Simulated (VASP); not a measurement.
OSZICAR of a VASP run on PtTe2 (1T layered):

OSZICAR:
```
       N       E                     dE             d eps       ncg     rms          rms(c)
DAV:   1     0.931347313896E+02    0.93135E+02   -0.76163E+03  1524   0.948E+02
DAV:   2    -0.111944450271E+02   -0.10433E+03   -0.10186E+03  1914   0.197E+02
DAV:   3    -0.147537023734E+02   -0.35593E+01   -0.35412E+01  1864   0.396E+01
DAV:   4    -0.147999483917E+02   -0.46246E-01   -0.46242E-01  2149   0.480E+00
DAV:   5    -0.148003036188E+02   -0.35523E-03   -0.35523E-03  1885   0.338E-01    0.134E+01
DAV:   6    -0.145127966807E+02    0.28751E+00   -0.26714E+00  1528   0.151E+01    0.890E+00
DAV:   7    -0.144068208481E+02    0.10598E+00   -0.59981E-01  1528   0.786E+00    0.383E+00
DAV:   8    -0.143836006721E+02    0.23220E-01   -0.64592E-02  1675   0.219E+00    0.909E-01
DAV:   9    -0.143813299009E+02    0.22708E-02   -0.10722E-02  1682   0.976E-01    0.375E-01
DAV:  10    -0.143814718947E+02   -0.14199E-03   -0.12454E-03  1795   0.253E-01    0.929E-02
DAV:  11    -0.143814582939E+02    0.13601E-04   -0.14213E-04  1766   0.104E-01    0.602E-02
DAV:  12    -0.143814575127E+02    0.78118E-06   -0.95573E-06  1759   0.237E-02
   1 F= -.14381458E+02 E0= -.14380955E+02  d E =-.100586E-02
```

**Question.** Which electronic solver shows in the log?

**Answer.** It is blocked Davidson (ALGO = Normal, or the opening steps of other solvers). The INCAR had ALGO = Normal.

**Question.** Can the final energy be trusted as converged?

**Answer.** The run converged. It stopped with EDIFF = 1E-6, NELM = 100 (PBE GGA, plane waves, VASP's PBE PAW potentials (set 64)). The cell is charged, with a uniform compensating background.

The compound is PtTe2 in the 1T layered structure. The cell was not relaxed at this level. The run is one of a series of settings (ISMEAR = 0, NELECT = 21.9, SIGMA = 0.05 against the base run), some of them coarse on purpose.
